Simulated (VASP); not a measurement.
# LuBi in VASP: notebook

The runs below take LuBi through single point, with PBEsol.

Everything below comes from runs of VASP 6.6.1. Logs are shortened: lines on timing, memory, paths and dates and some standing lists are left out, and cuts for length are marked.

### 1 The cell of the first run

Symmetry: F-43m, No. 216, cubic system. The conventional cell has a = 6.964 Å, b = 6.964 Å, c = 6.964 Å, α = 90.00°, β = 90.00°, γ = 90.00°. Within 4.0 Å of Lu (site symmetry -43m) lie 4 Bi at 3.02 Å. Bi (site symmetry -43m) has 4 Lu at 3.02 Å within 4.0 Å.

### 2 Single point, PBEsol (42.21 Å³/atom)

Input file INCAR:

```
PREC = Accurate ; ENCUT = 520
EDIFF = 1E-7 ; ISMEAR = 0
SIGMA = 0.05 ; LREAL = F
LASPH = T ; NELM = 80
ALGO = Normal ; ISIF = 2
LWAVE = F ; LCHARG = T
GGA = PS ; LELF = T
LVHAR = T ; NBANDS = 27
```

Input file KPOINTS:

```
regular mesh
0
Gamma
  8 8 8
```

Input file POSCAR:

```
LuBi
1.0
    0.0000000000      3.4818331550      3.4818331550
    3.4818331550      0.0000000000      3.4818331550
    3.4818331550      3.4818331550      0.0000000000
Lu Bi
1 1
Direct
    0.0000000000      0.0000000000      0.0000000000
    0.2500000000      0.2500000000      0.2500000000
```

Potentials or basis: VASP PAW PBE potentials, release 64 (Lu, Bi_d).

On the command line:

```
$ cat potpaw_PBE.64/Lu/POTCAR potpaw_PBE.64/Bi_d/POTCAR > POTCAR
$ mpirun -np 1 vasp_std > vasp.out
```

OUTCAR:

```text
PREC = Accurate
   ENCUT = 520
   EDIFF = 1E-7
   ISMEAR = 0
   LREAL = F
   LASPH = T
   NELM = 80
   ISIF = 2
   GGA = PS

 ion  position               nearest neighbor table
   1  0.000  0.000  0.000-   2 3.02   2 3.02   2 3.02   2 3.02
   2  0.250  0.250  0.250-   1 3.02   1 3.02   1 3.02   1 3.02

  LATTYP: Found a face centered cubic cell.
 ALAT       =     6.9636663100

  Lattice vectors:

 A1 = (   0.0000000000,   3.4818331550,   3.4818331550)
 A2 = (   3.4818331550,   0.0000000000,   3.4818331550)
 A3 = (   3.4818331550,   3.4818331550,   0.0000000000)

Analysis of symmetry for initial positions (statically):
=====================================================================
 Subroutine PRICEL returns:
 Original cell was already a primitive cell.

 Routine SETGRP: Setting up the symmetry group for a
 face centered cubic supercell.

 Subroutine GETGRP returns: Found 24 space group operations
 (whereof 24 operations were pure point group operations)
 out of a pool of 48 trial point group operations.

The static configuration has the point symmetry T_d .

Analysis of symmetry for dynamics (positions and initial velocities):
=====================================================================
 Subroutine PRICEL returns:
 Original cell was already a primitive cell.

 Routine SETGRP: Setting up the symmetry group for a
 face centered cubic supercell.

 Subroutine GETGRP returns: Found 24 space group operations
 (whereof 24 operations were pure point group operations)
 out of a pool of 48 trial point group operations.

The dynamic configuration has the point symmetry T_d .

 Subroutine INISYM returns: Found 24 space group operations
 (whereof 24 operations are pure point group operations),
 and found     1 'primitive' translations

----------------------------------------------------------------------------------------

                                     Primitive cell

  volume of cell :      84.4217

  direct lattice vectors                    reciprocal lattice vectors
     0.000000000  3.481833155  3.481833155    -0.143602516  0.143602516  0.143602516
     3.481833155  0.000000000  3.481833155     0.143602516 -0.143602516  0.143602516
     3.481833155  3.481833155  0.000000000     0.143602516  0.143602516 -0.143602516

  length of vectors
     4.924055670  4.924055670  4.924055670     0.248726853  0.248726853  0.248726853

  position of ions in fractional coordinates (direct lattice)
     0.000000000  0.000000000  0.000000000
     0.250000000  0.250000000  0.250000000

  ion indices of the primitive-cell ions
   primitive index   ion index
                 1           1
                 2           2

----------------------------------------------------------------------------------------

 KPOINTS: regular mesh

Automatic generation of k-mesh.
 Grid dimensions read from file:
 generate k-points for:    8    8    8

 Generating k-lattice:

  Cartesian coordinates                     Fractional coordinates (reciprocal lattice)
    -0.017950314  0.017950314  0.017950314     0.125000000  0.000000000  0.000000000
     0.017950314 -0.017950314  0.017950314     0.000000000  0.125000000  0.000000000
     0.017950314  0.017950314 -0.017950314     0.000000000  0.000000000  0.125000000

  Length of vectors
     0.031090857  0.031090857  0.031090857

  Shift w.r.t. Gamma in fractional coordinates (k-lattice)
     0.000000000  0.000000000  0.000000000

 Subroutine IBZKPT returns following result:
 ===========================================

 Found     29 irreducible k-points:

 Following reciprocal coordinates:
            Coordinates               Weight
  0.000000  0.000000  0.000000      1.000000
  0.125000  0.000000  0.000000      8.000000
  0.250000  0.000000  0.000000      8.000000
  0.375000  0.000000  0.000000      8.000000
  0.500000  0.000000  0.000000      4.000000
  0.125000  0.125000  0.000000      6.000000
[... 16 lines left out ...]
  0.500000  0.250000  0.125000     48.000000
 -0.375000  0.250000  0.125000     24.000000
 [... further k-points ...]
   k-points           NKPTS =     29   k-points in BZ     NKDIM =     29   number of bands    NBANDS=     27
   number of dos      NEDOS =    301   number of ions     NIONS =      2
   total plane-waves  NPLWV =  64000
   dimension x,y,z NGX =    40 NGY =   40 NGZ =   40
   dimension x,y,z NGXF=    80 NGYF=   80 NGZF=   80
   ions per type =               1   1
   NGX,Y,Z   is equivalent  to a cutoff of  13.50, 13.50, 13.50 a.u.
   NGXF,Y,Z  is equivalent  to a cutoff of  27.01, 27.01, 27.01 a.u.
 SYSTEM =  unknown system
   PREC   = accura    normal or accurate (medium, high low for compatibility)
   ISTART =      0    job   : 0-new  1-cont  2-samecut
   ICHARG =      2    charge: 1-file 2-atom 10-const
   ISPIN  =      1    spin polarized calculation?
   LNONCOLLINEAR =      F non collinear calculations
   LSORBIT =      F    spin-orbit coupling
   LASPH  =      T    aspherical Exc in radial PAW
   ENCUT  =  520.0 eV  38.22 Ry    6.18 a.u.   9.16  9.16  9.16*2*pi/ulx,y,z
   NELM   =     80;   NELMIN=  2; NELMDL= -5     # of ELM steps
   EDIFF  = 0.1E-06   stopping-criterion for ELM
   LREAL  =      F    real-space projection
   EDIFFG = 0.1E-05   stopping-criterion for IOM
   NSW    =      0    number of steps for IOM
   IBRION =     -1    ionic relax: 0-MD 1-quasi-New 2-CG
   NFREE  =      0    steps in history (QN), initial steepest desc. (CG)
   ISIF   =      2    stress and relaxation
   ISYM   =      2    0-nonsym 1-usesym 2-fastsym
   POTIM  = 0.5000    time-step for ionic-motion
   TEBEG  =    0.0;   TEEND  =   0.0 temperature during run
   PSTRESS=    0.0 pullay stress
   NELECT =      40.0000    total number of electrons
   NUPDOWN=      -1.0000    fix difference up-down
   EMIN   =  10.00;   EMAX   =-10.00  energy-range for DOS
   EFERMI =   0.00;   METHOD = LEGACY
   ISMEAR =     0;   SIGMA  =   0.05  broadening in eV -4-tet -1-fermi 0-gaus
   EFERMI_NEDOS =   21; number of points for ismear=-14 and -15
   IALGO  =     38    algorithm
   IMIX   =      4    mixing-type and parameters
     AMIX     =   0.40;   BMIX     =  1.00
     AMIX_MAG =   1.60;   BMIX_MAG =  1.00
  volume/ion in A,a.u.               =      42.21       284.85
  Fermi-wavevector in a.u.,A,eV,Ry     =   1.276273  2.411806 22.162155  1.628872
  Thomas-Fermi vector in A             =   2.408938
   LORBIT       =      0    0 simple, 1 ext, 2 COOP (PROOUT), +10 PAW based schemes
   GGA     = PS    functional components
   LHFCALC =     F    Hartree Fock is set to
   AEXX    =    0.0000 exact exchange contribution
   IVDW    =     0    specifies the selected vdW correction
   LEPSILON=     F    determine dielectric tensor
   LRPA    =     F    only Hartree local field effects (RPA)
 non-spin polarized calculation
 Gauss-broadening in eV      SIGMA  =   0.05
  energy-cutoff  :      520.00
  volume of cell :       84.42
 maximum number of plane-waves:      2285
 NGX is ok and might be reduce to    40
   NGX = 19   NGY = 19   NGZ = 19

 number of electron      40.0000002 magnetization

 Free energy of the ion-electron system (eV)
  ---------------------------------------------------
  ext. energy  EPLUGINS =         0.00000000
  ---------------------------------------------------
  free energy    TOTEN  =        -9.64859917 eV

  energy without entropy =       -9.64859917  energy(sigma->0) =       -9.64859917

 E-fermi :   1.5936     XC(G=0):  -8.6671

 val. band max:        1.3873091797   @ k =   0.5000   0.5000   0.0000
 cond. band min:       2.8491908336   @ k =   0.5000   0.5000   0.0000
 fundamental gap:      1.4618816538
 Fermi energy:         1.5935782323

 k-point     1 :       0.0000    0.0000    0.0000
  band No.  band energies     occupation
      1     -54.7875      2.00000
      2     -25.4321      2.00000
      3     -25.4321      2.00000
      4     -25.4321      2.00000
      5     -19.2434      2.00000
      6     -19.2434      2.00000
[... 19 lines left out ...]
     26       7.9938      0.00000
     27       8.2251      0.00000

 k-point     2 :       0.1250    0.0000    0.0000
  band No.  band energies     occupation
      1     -54.7875      2.00000
      2     -25.4329      2.00000
      3     -25.4321      2.00000
      4     -25.4321      2.00000
      5     -19.2460      2.00000
      6     -19.2441      2.00000
[... 19 lines left out ...]
     26       7.6778      0.00000
     27       8.2123      0.00000

 k-point     3 :       0.2500    0.0000    0.0000
  band No.  band energies     occupation
      1     -54.7875      2.00000
      2     -25.4348      2.00000
      3     -25.4321      2.00000
      4     -25.4321      2.00000
      5     -19.2521      2.00000
      6     -19.2456      2.00000
[... 19 lines left out ...]
     26       7.0077      0.00000
     27       8.1629      0.00000

 k-point     4 :       0.3750    0.0000    0.0000
  band No.  band energies     occupation
      1     -54.7874      2.00000
      2     -25.4366      2.00000
      3     -25.4320      2.00000
      4     -25.4320      2.00000
      5     -19.2583      2.00000
      6     -19.2467      2.00000
[... 19 lines left out ...]
     26       6.2490      0.00000
     27       8.8980      0.00000
[... 516 lines left out ...]
      4     -25.4321      2.00000
      5     -19.2551      2.00000
      6     -19.2477      2.00000
[... 19 lines left out ...]
     26       6.8357      0.00000
     27       8.1687      0.00000

 k-point    23 :       0.5000    0.2500    0.1250
  band No.  band energies     occupation
      1     -54.7874      2.00000
      2     -25.4363      2.00000
      3     -25.4333      2.00000
      4     -25.4321      2.00000
      5     -19.2587      2.00000
      6     -19.2501      2.00000
[... 19 lines left out ...]
     26       6.7508      0.00000
     27       8.5911      0.00000

 k-point    24 :      -0.3750    0.2500    0.1250
  band No.  band energies     occupation
      1     -54.7874      2.00000
      2     -25.4365      2.00000
      3     -25.4337      2.00000
      4     -25.4321      2.00000
      5     -19.2601      2.00000
      6     -19.2510      2.00000
[... 19 lines left out ...]
     26       6.7494      0.00000
     27       9.3047      0.00000

 [... further k-points ...]

------------------------ aborting loop because EDIFF is reached ----------------------------------------

  FORCE on cell =-STRESS in cart. coord.  units (eV):
  Direction    XX          YY          ZZ          XY          YZ          ZX
  --------------------------------------------------------------------------------------
  -------------------------------------------------------------------------------------
  Total       -0.7299972     -0.7299972     -0.7299972      0.0000000      0.0000000     -0.0000000
  in kB      -13.8540871    -13.8540871    -13.8540871      0.0000000      0.0000000     -0.0000000
  external PRESSURE =     -13.8540871 kB  Pullay stress =       0.0000000 kB

 VOLUME and BASIS-vectors are now :
 -----------------------------------------------------------------------------
  energy-cutoff  :      520.00
  volume of cell :       84.42
      direct lattice vectors                 reciprocal lattice vectors
     0.000000000  3.481833155  3.481833155    -0.143602516  0.143602516  0.143602516
     3.481833155  0.000000000  3.481833155     0.143602516 -0.143602516  0.143602516
     3.481833155  3.481833155  0.000000000     0.143602516  0.143602516 -0.143602516

 POSITION                                       TOTAL-FORCE (eV/Angst)
 -----------------------------------------------------------------------------------
      0.00000      0.00000      0.00000        -0.000000     -0.000000     -0.000000
      1.74092      1.74092      1.74092         0.000000      0.000000      0.000000
 -----------------------------------------------------------------------------------
    total drift:                                0.000000      0.000000      0.000000

  FREE ENERGIE OF THE ION-ELECTRON SYSTEM (eV)
  ---------------------------------------------------
  free  energy   TOTEN  =        -9.6485991719 eV

  energy  without entropy=       -9.6485991718  energy(sigma->0) =       -9.64859917
```

Run time: 93 s. Hardware: 1 thread of Intel Xeon Platinum 8259CL at 2.50GHz (Skylake/Cascade Lake), shared host; peak memory 0.28 GiB.

What came out:

| Item | Value |
| --- | --- |
| Free energy | -9.6486 eV |
| Pressure | -1.4 GPa |
| Band gap on the k mesh | 1.46 eV |

Levels at points of the mesh, in eV from the valence-band top:
```tsv
k point	band 16	band 17	band 18	band 19	band 20	band 21	band 22	band 23	band 24	band 25
(0.00, 0.00, 0.00)	-4.77	-4.76	-0.34	-0.34	-0.34	1.68	3.02	3.02	6.60	6.60
(0.50, 0.00, 0.00)	-4.77	-4.77	-2.14	-0.15	-0.15	2.56	3.22	3.22	4.17	4.45
(0.50, 0.50, 0.00)	-4.78	-4.77	-2.26	0.00	0.00	1.46	2.31	3.50	3.71	3.71
```

Caveat: the PAW data sets were made with another functional, which shifts forces and pressure a little; spin-orbit coupling is left out, which moves the levels of the heavy elements. A k mesh can miss the band edges.

### 3 Single point, PBEsol

This run uses another cell than the first one, of 39.78 Å³/atom.

Input file INCAR:

```
  PREC = Accurate
  ENCUT = 520
  EDIFF = 1E-6
  ISMEAR = 0
  SIGMA = 0.05
  LREAL = False
  LASPH = True
  NELM = 100
  ALGO = Normal
  ISIF = 2
  LWAVE = False
  LCHARG = False
  GGA = PS
  NBANDS = 27
```

KPOINTS is that of step 2.

Input file POSCAR:

```
LuBi
1.0
    0.0000000000      3.4366094238      3.3678772353
    3.4366094238      0.0000000000      3.3678772353
    3.4366094238      3.4366094238      0.0000000000
Lu Bi
1 1
Direct
    0.0000000000      0.0000000000      0.0000000000
    0.2500000000      0.2500000000      0.2500000000
```

Potentials or basis: VASP PAW PBE potentials, release 64 (Lu, Bi_d).

On the command line:

```
$ cat potpaw_PBE.64/Lu/POTCAR potpaw_PBE.64/Bi_d/POTCAR > POTCAR
$ mpirun -np 1 vasp_std > vasp.out
```

Run time: 98 s. Hardware: 1 thread of Intel Xeon Platinum 8259CL at 2.50GHz (Skylake/Cascade Lake), shared host; peak memory 0.3 GiB.

It converged, with:

```
Free energy            : -9.6576 eV
Pressure               : 0.8 GPa
Band gap on the k mesh : 1.34 eV
```

Levels at points of the mesh, in eV from the valence-band top:
```csv
k point,band 17,band 18,band 19,band 20,band 21,band 22,band 23,band 24
"(0.00, 0.00, 0.00)",-4.67,-0.46,-0.46,-0.43,1.85,3.00,3.10,6.76
"(0.50, 0.00, 0.00)",-4.68,-2.30,-0.29,-0.20,2.62,3.26,3.27,4.29
"(0.50, 0.50, 0.00)",-4.68,-2.38,-0.10,-0.10,1.38,2.33,3.54,3.78
"(0.50, 0.00, 0.50)",-4.67,-2.45,-0.02,0.00,1.34,2.36,3.55,3.77
```

Caveat: the PAW data sets were made with another functional, which shifts forces and pressure a little; spin-orbit coupling is left out, which moves the levels of the heavy elements. A k mesh can miss the band edges.

(Part 1 of 2 ends here.)
